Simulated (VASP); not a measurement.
TlI (space group Pm-3m): the band gap from VASP (plane waves, PAW) at several levels of theory. Gaps are without spin-orbit coupling. Each level names its cell: its own relaxed one, PBE's, or the starting one. A gap is the smallest over the k-mesh and a band path; hybrids may have named points in place of the path, and GW has the mesh alone.

```
level              band gap (eV)
-----------------  -------------
PBEsol (own cell)           1.34
r2SCAN (own cell)           2.07
HSE06 (PBE cell)            2.51
```

The cell of the PBEsol (own cell) run:

```
TlI
1.0
    4.13380     0.00000     0.00000
    0.00000     4.13380     0.00000
    0.00000     0.00000     4.13380
Tl I
1 1
Direct
  0.00000   0.00000   0.00000
  0.50000   0.50000   0.50000
```

Only levels that ran to the end are used. Left out are those held back, those with too coarse a band path, GW runs whose mesh misses a band edge, hybrids' fits of cells that aren't cubic and levels without matching references; a question may draw on a part of the rest.

The structure comes from a computed database's TlI entry (Pm-3m); how it stands against other phases isn't given here.
